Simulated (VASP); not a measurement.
# LiTe3P4 (Pm-3m) in VASP: a series of runs

One crystal, LiTe3P4, is run at these levels: PBE; tasks: single point.

Program: VASP 6.6.1. These are calculated values, not measurements. Logs are shortened: lines on timing, memory, paths and dates and some standing lists are left out, and cuts for length are marked.

**1. The cell of the first run**

The structure is cubic, space group Pm-3m (No. 221). The conventional cell has a = 5.512 Å, b = 5.512 Å, c = 5.512 Å, α = 90.00°, β = 90.00°, γ = 90.00°. Li (site symmetry m-3m) has 6 Te at 2.76 Å as nearest neighbours. Around Te (site symmetry 4/mmm) lie 2 Li at 2.76 Å and 4 P at 2.76 Å. P (site symmetry 4/mmm) is surrounded by 4 Te at 2.76 Å and 2 P at 2.76 Å. P (site symmetry m-3m) is surrounded by 6 P at 2.76 Å.

The cell was built by a generator and needn't be a form met in nature.

**2. Single point, PBE (random cell by space group and Wyckoff sites (Pm-3m, No. 221))**

Contents of INCAR:

```
SYSTEM = LiTe3P4
  ALGO = Normal
  EDIFF = 1E-6
  ENCUT = 520
  GGA = PE
  ISIF = 2
  ISMEAR = 0
  LASPH = .True.
  LCHARG = .False.
  LREAL = .False.
  LWAVE = .False.
  NBANDS = 30
  NELM = 100
  PREC = Accurate
  SIGMA = 0.1
```

Contents of KPOINTS:

```
k-points
0
Gamma
  4 4 4
  0 0 0
```

Contents of POSCAR:

```
LiTe3P4
1.0
    5.5115499658      0.0000000000      0.0000000000
    0.0000000000      5.5115499658      0.0000000000
    0.0000000000      0.0000000000      5.5115499658
Li Te P
1 3 4
Direct
    0.5000000000      0.5000000000      0.5000000000
    0.0000000000      0.5000000000      0.5000000000
    0.5000000000      0.0000000000      0.5000000000
    0.5000000000      0.5000000000      0.0000000000
    0.5000000000      0.0000000000      0.0000000000
    0.0000000000      0.5000000000      0.0000000000
    0.0000000000      0.0000000000      0.5000000000
    0.0000000000      0.0000000000      0.0000000000
```

Potentials or basis: VASP PAW PBE potentials, release 64 (Li_sv, Te, P).

The run is started by

```sh
> cat potpaw_PBE.64/Li_sv/POTCAR potpaw_PBE.64/Te/POTCAR potpaw_PBE.64/P/POTCAR > POTCAR
> mpirun -np 1 vasp_std > vasp.out
```

OUTCAR:

```text
SYSTEM = LiTe3P4
   EDIFF = 1E-6
   ENCUT = 520
   GGA = PE
   ISIF = 2
   ISMEAR = 0
   LASPH = .True.
   LREAL = .False.
   NELM = 100
   PREC = Accurate

 ion  position               nearest neighbor table
   1  0.500  0.500  0.500-   2 2.76   3 2.76   4 2.76   4 2.76   3 2.76   2 2.76
   2  0.000  0.500  0.500-   1 2.76   6 2.76   7 2.76   6 2.76   7 2.76   1 2.76
   3  0.500  0.000  0.500-   1 2.76   5 2.76   7 2.76   5 2.76   1 2.76   7 2.76
   4  0.500  0.500  0.000-   1 2.76   5 2.76   6 2.76   1 2.76   5 2.76   6 2.76
   5  0.500  0.000  0.000-   3 2.76   4 2.76   8 2.76   3 2.76   4 2.76   8 2.76
   6  0.000  0.500  0.000-   2 2.76   4 2.76   8 2.76   2 2.76   8 2.76   4 2.76
   7  0.000  0.000  0.500-   2 2.76   3 2.76   8 2.76   8 2.76   2 2.76   3 2.76
   8  0.000  0.000  0.000-   5 2.76   6 2.76   7 2.76   7 2.76   6 2.76   5 2.76

  LATTYP: Found a simple cubic cell.
 ALAT       =     5.5115499658

  Lattice vectors:

 A1 = (   5.5115499658,   0.0000000000,   0.0000000000)
 A2 = (   0.0000000000,   5.5115499658,   0.0000000000)
 A3 = (   0.0000000000,   0.0000000000,   5.5115499658)

Analysis of symmetry for initial positions (statically):
=====================================================================
 Subroutine PRICEL returns:
 Original cell was already a primitive cell.

 Routine SETGRP: Setting up the symmetry group for a
 simple cubic supercell.

 Subroutine GETGRP returns: Found 48 space group operations
 (whereof 48 operations were pure point group operations)
 out of a pool of 48 trial point group operations.

The static configuration has the point symmetry O_h .

Analysis of symmetry for dynamics (positions and initial velocities):
=====================================================================
 Subroutine PRICEL returns:
 Original cell was already a primitive cell.

 Routine SETGRP: Setting up the symmetry group for a
 simple cubic supercell.

 Subroutine GETGRP returns: Found 48 space group operations
 (whereof 48 operations were pure point group operations)
 out of a pool of 48 trial point group operations.

The dynamic configuration has the point symmetry O_h .

 Subroutine INISYM returns: Found 48 space group operations
 (whereof 48 operations are pure point group operations),
 and found     1 'primitive' translations

----------------------------------------------------------------------------------------

                                     Primitive cell

  volume of cell :     167.4254

  direct lattice vectors                    reciprocal lattice vectors
     5.511549966  0.000000000  0.000000000     0.181437165  0.000000000  0.000000000
     0.000000000  5.511549966  0.000000000     0.000000000  0.181437165  0.000000000
     0.000000000  0.000000000  5.511549966     0.000000000  0.000000000  0.181437165

  length of vectors
     5.511549966  5.511549966  5.511549966     0.181437165  0.181437165  0.181437165

  position of ions in fractional coordinates (direct lattice)
     0.500000000  0.500000000  0.500000000
     0.000000000  0.500000000  0.500000000
     0.500000000  0.000000000  0.500000000
     0.500000000  0.500000000  0.000000000
     0.500000000  0.000000000  0.000000000
     0.000000000  0.500000000  0.000000000
     0.000000000  0.000000000  0.500000000
     0.000000000  0.000000000  0.000000000

  ion indices of the primitive-cell ions
   primitive index   ion index
                 1           1
                 2           2
                 3           3
                 4           4
                 5           5
                 6           6
                 7           7
                 8           8

----------------------------------------------------------------------------------------

 KPOINTS: k-points

Automatic generation of k-mesh.
 Grid dimensions read from file:
 generate k-points for:    4    4    4

 Generating k-lattice:

  Cartesian coordinates                     Fractional coordinates (reciprocal lattice)
     0.045359291  0.000000000  0.000000000     0.250000000  0.000000000  0.000000000
     0.000000000  0.045359291  0.000000000     0.000000000  0.250000000  0.000000000
     0.000000000  0.000000000  0.045359291     0.000000000  0.000000000  0.250000000

  Length of vectors
     0.045359291  0.045359291  0.045359291

  Shift w.r.t. Gamma in fractional coordinates (k-lattice)
     0.000000000  0.000000000  0.000000000

 Subroutine IBZKPT returns following result:
 ===========================================

 Found     10 irreducible k-points:

 Following reciprocal coordinates:
            Coordinates               Weight
  0.000000  0.000000  0.000000      1.000000
  0.250000  0.000000  0.000000      6.000000
  0.500000  0.000000  0.000000      3.000000
  0.250000  0.250000  0.000000     12.000000
  0.500000  0.250000  0.000000     12.000000
  0.500000  0.500000  0.000000      3.000000
  0.250000  0.250000  0.250000      8.000000
  0.500000  0.250000  0.250000     12.000000
  0.500000  0.500000  0.250000      6.000000
  0.500000  0.500000  0.500000      1.000000
   k-points           NKPTS =     10   k-points in BZ     NKDIM =     10   number of bands    NBANDS=     30
   number of dos      NEDOS =    301   number of ions     NIONS =      8
   total plane-waves  NPLWV =  74088
   dimension x,y,z NGX =    42 NGY =   42 NGZ =   42
   dimension x,y,z NGXF=    84 NGYF=   84 NGZF=   84
   ions per type =               1   3   4
   NGX,Y,Z   is equivalent  to a cutoff of  12.67, 12.67, 12.67 a.u.
   NGXF,Y,Z  is equivalent  to a cutoff of  25.34, 25.34, 25.34 a.u.
 SYSTEM =  LiTe3P4
   PREC   = accura    normal or accurate (medium, high low for compatibility)
   ISTART =      0    job   : 0-new  1-cont  2-samecut
   ICHARG =      2    charge: 1-file 2-atom 10-const
   ISPIN  =      1    spin polarized calculation?
   LNONCOLLINEAR =      F non collinear calculations
   LSORBIT =      F    spin-orbit coupling
   LASPH  =      T    aspherical Exc in radial PAW
   ENCUT  =  520.0 eV  38.22 Ry    6.18 a.u.  10.25 10.25 10.25*2*pi/ulx,y,z
   NELM   =    100;   NELMIN=  2; NELMDL= -5     # of ELM steps
   EDIFF  = 0.1E-05   stopping-criterion for ELM
   LREAL  =      F    real-space projection
   EDIFFG = 0.1E-04   stopping-criterion for IOM
   NSW    =      0    number of steps for IOM
   IBRION =     -1    ionic relax: 0-MD 1-quasi-New 2-CG
   NFREE  =      0    steps in history (QN), initial steepest desc. (CG)
   ISIF   =      2    stress and relaxation
   ISYM   =      2    0-nonsym 1-usesym 2-fastsym
   POTIM  = 0.5000    time-step for ionic-motion
   TEBEG  =    0.0;   TEEND  =   0.0 temperature during run
   PSTRESS=    0.0 pullay stress
   NELECT =      41.0000    total number of electrons
   NUPDOWN=      -1.0000    fix difference up-down
   EMIN   =  10.00;   EMAX   =-10.00  energy-range for DOS
   EFERMI =   0.00;   METHOD = LEGACY
   ISMEAR =     0;   SIGMA  =   0.10  broadening in eV -4-tet -1-fermi 0-gaus
   EFERMI_NEDOS =   21; number of points for ismear=-14 and -15
   IALGO  =     38    algorithm
   IMIX   =      4    mixing-type and parameters
     AMIX     =   0.40;   BMIX     =  1.00
     AMIX_MAG =   1.60;   BMIX_MAG =  1.00
  volume/ion in A,a.u.               =      20.93       141.23
  Fermi-wavevector in a.u.,A,eV,Ry     =   1.024226  1.935506 14.273034  1.049038
  Thomas-Fermi vector in A             =   2.158002
   LORBIT       =      0    0 simple, 1 ext, 2 COOP (PROOUT), +10 PAW based schemes
   GGA     = PE    functional components
   LHFCALC =     F    Hartree Fock is set to
   AEXX    =    0.0000 exact exchange contribution
   IVDW    =     0    specifies the selected vdW correction
   LEPSILON=     F    determine dielectric tensor
   LRPA    =     F    only Hartree local field effects (RPA)
 non-spin polarized calculation
 Gauss-broadening in eV      SIGMA  =   0.10
  energy-cutoff  :      520.00
  volume of cell :      167.43
 maximum number of plane-waves:      4632
 NGX is ok and might be reduce to    42
   NGX = 21   NGY = 21   NGZ = 21

 number of electron      40.9999995 magnetization

 Free energy of the ion-electron system (eV)
  ---------------------------------------------------
  ext. energy  EPLUGINS =         0.00000000
  ---------------------------------------------------
  free energy    TOTEN  =       -31.96582552 eV

  energy without entropy =      -31.94934778  energy(sigma->0) =      -31.95758665

 E-fermi :   6.9636     XC(G=0): -10.0473

 val. band max:        6.9562026707   @ k =   0.5000   0.0000   0.0000
 cond. band min:       7.0061874250   @ k =   0.5000   0.5000   0.5000
 fundamental gap:      0.0499847544
 Fermi energy:         6.9635948298

 k-point     1 :       0.0000    0.0000    0.0000
  band No.  band energies     occupation
      1     -38.6199      2.00000
      2      -7.0740      2.00000
      3      -4.6582      2.00000
      4      -4.6582      2.00000
      5      -3.0145      2.00000
      6      -1.2738      2.00000
[... 22 lines left out ...]
     29      12.6557      0.00000
     30      12.6566      0.00000

 k-point     2 :       0.2500    0.0000    0.0000
  band No.  band energies     occupation
      1     -38.6199      2.00000
      2      -6.8209      2.00000
      3      -5.1308      2.00000
      4      -4.3892      2.00000
      5      -3.1505      2.00000
      6      -2.1829      2.00000
[... 22 lines left out ...]
     29      11.8258      0.00000
     30      12.1337      0.00000

 k-point     3 :       0.5000    0.0000    0.0000
  band No.  band energies     occupation
      1     -38.6199      2.00000
      2      -6.1989      2.00000
      3      -5.9848      2.00000
      4      -3.8285      2.00000
      5      -3.1773      2.00000
      6      -3.1499      2.00000
[... 220 lines left out ...]
     29       9.9115      0.00000
     30      11.9534      0.00000

 k-point    10 :       0.5000    0.5000    0.5000
  band No.  band energies     occupation
      1     -38.6201      2.00000
      2      -4.5543      2.00000
      3      -4.5543      2.00000
      4      -4.5543      2.00000
      5      -4.0094      2.00000
      6      -4.0094      2.00000
[... 22 lines left out ...]
     29       7.0994      0.05471
     30      11.4762      0.00000

------------------------ aborting loop because EDIFF is reached ----------------------------------------

  FORCE on cell =-STRESS in cart. coord.  units (eV):
  Direction    XX          YY          ZZ          XY          YZ          ZX
  --------------------------------------------------------------------------------------
  -------------------------------------------------------------------------------------
  Total        0.1981464      0.1981464      0.1981464      0.0000000      0.0000000     -0.0000000
  in kB        1.8961626      1.8961626      1.8961626      0.0000000      0.0000000     -0.0000000
  external PRESSURE =       1.8961626 kB  Pullay stress =       0.0000000 kB

 VOLUME and BASIS-vectors are now :
 -----------------------------------------------------------------------------
  energy-cutoff  :      520.00
  volume of cell :      167.43
      direct lattice vectors                 reciprocal lattice vectors
     5.511549966  0.000000000  0.000000000     0.181437165  0.000000000  0.000000000
     0.000000000  5.511549966  0.000000000     0.000000000  0.181437165  0.000000000
     0.000000000  0.000000000  5.511549966     0.000000000  0.000000000  0.181437165

 POSITION                                       TOTAL-FORCE (eV/Angst)
 -----------------------------------------------------------------------------------
      2.75577      2.75577      2.75577         0.000000      0.000000      0.000000
      0.00000      2.75577      2.75577         0.000000      0.000000      0.000000
      2.75577      0.00000      2.75577         0.000000      0.000000      0.000000
      2.75577      2.75577      0.00000         0.000000      0.000000      0.000000
      2.75577      0.00000      0.00000         0.000000      0.000000      0.000000
      0.00000      2.75577      0.00000         0.000000      0.000000      0.000000
      0.00000      0.00000      2.75577         0.000000      0.000000      0.000000
      0.00000      0.00000      0.00000         0.000000      0.000000      0.000000
 -----------------------------------------------------------------------------------
    total drift:                                0.000000      0.000000     -0.000000

  FREE ENERGIE OF THE ION-ELECTRON SYSTEM (eV)
  ---------------------------------------------------
  free  energy   TOTEN  =       -31.9658255189 eV

  energy  without entropy=      -31.9493477754  energy(sigma->0) =      -31.95758665
```

Run time: 50 s. Hardware: 1 thread of Intel Xeon Platinum 8488C (Sapphire Rapids), shared host; peak memory 0.27 GiB.

Results:

* Free energy: -31.9658 eV
* Band gap on the k mesh: none (metal or under the smearing width)

Caveat: the cutoff is under 1.25 times the usual one of these potentials, so pressure, stress and relaxed cells hold a basis-set (Pulay) error. Spin-orbit coupling is left out, which matters for the levels of Te.

(Part 1 of 2 ends here.)
